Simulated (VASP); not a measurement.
Input:

```
CELL_PARAMETERS angstrom
      0.00000     2.99940     2.99940
      2.99940     0.00000     2.99940
      2.99940     2.99940     0.00000
ATOMIC_POSITIONS crystal
  In 0.00000 0.00000 0.00000
  P  0.25000 0.25000 0.25000
```

Calculation: revPBE GGA, VASP's PBE PAW potentials (set 64) (plane waves; VASP). Settings: 520 eV cut-off, 9×9×9 Γ-centred mesh, tetrahedra with Blöchl corrections, potentials In_d P.

**Question.** The job: InP (zinc blende), 2 atoms, revPBE, static run, 520 eV, 9×9×9 Γ-centred mesh. Roughly how much core time does it take on a busy server core?

**Answer.** About 20 core-seconds (one run on a shared machine, a rough figure). It had 35 irreducible k-points, 13 bands, up to 1469 plane waves and 16 electronic steps.

The compound is InP in the zinc blende structure. It was relaxed first, which changed the volume by +7 %.
